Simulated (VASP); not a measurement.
Input:

```
TaSi
1.0
    0.00000     2.55249     2.55249
    2.55249     0.00000     2.55249
    2.55249     2.55249     0.00000
Si Ta
1 1
Cartesian
  0.00000   0.00000   0.00000
  2.55249   2.55249   2.55249
```

Level of theory: PBEsol GGA, VASP's PBE PAW potentials (set 64) (plane waves; VASP). Run with 400 eV cut-off, 14×14×14 Γ-centred mesh, tetrahedra with Blöchl corrections, potentials Si Ta_pv.

Unless said otherwise, spin-orbit coupling is left out, though it shifts the bands of the heavy elements here.

Tabulate the total density of states (states/eV per cell) against energy (eV; zero at the valence-band maximum or, without a gap, the Fermi level).

```csv
E (eV),DOS (states/eV)
-9.95,0.29
-9.73,0.33
-9.62,0.35
-9.39,0.40
-9.28,0.43
-9.06,0.53
-8.95,0.61
-8.73,0.91
-8.62,0.97
-8.39,1.05
-8.28,1.13
-8.06,1.89
-7.95,1.45
-7.73,0.26
-7.62,0.04
-7.39,0.00
-7.17,0.00
-7.06,0.00
-6.84,0.00
-6.73,0.02
-6.51,0.14
-6.40,0.17
-6.17,0.25
-6.06,0.30
-5.84,0.41
-5.73,0.47
-5.51,0.66
-5.40,0.84
-5.17,0.86
-5.06,0.84
-4.84,0.95
-4.73,0.95
-4.51,1.12
-4.29,0.85
-4.18,0.77
-3.95,1.29
-3.84,2.36
-3.62,2.57
-3.51,2.42
-3.29,1.78
-3.18,1.88
-2.96,3.26
-2.84,2.72
-2.62,1.62
-2.51,1.38
-2.29,1.07
-2.18,0.95
-1.96,0.77
-1.73,0.63
-1.62,0.57
-1.40,0.47
-1.29,0.30
-1.07,0.48
-0.96,0.52
-0.73,0.66
-0.62,0.87
-0.40,1.20
-0.29,1.24
-0.07,1.17
0.04,1.16
0.26,1.21
0.38,1.24
0.60,1.50
0.71,1.68
0.93,1.19
1.15,0.91
1.26,1.02
1.49,2.40
1.60,3.03
1.82,1.53
1.93,0.78
2.15,4.63
2.26,4.14
2.48,1.63
2.60,1.54
2.82,1.16
2.93,0.89
3.15,0.83
3.26,0.84
3.48,0.86
```
Within 2 eV below the Fermi level the largest weight inside VASP's projection spheres is Ta d, then Si p.

The structure was generated: TaSi was put into the rocksalt type (Fm-3m), which need not be its known phase. It was relaxed first, which changed the volume by -21 %. The electron count is odd and the run is not spin-polarised, which forces a metal.
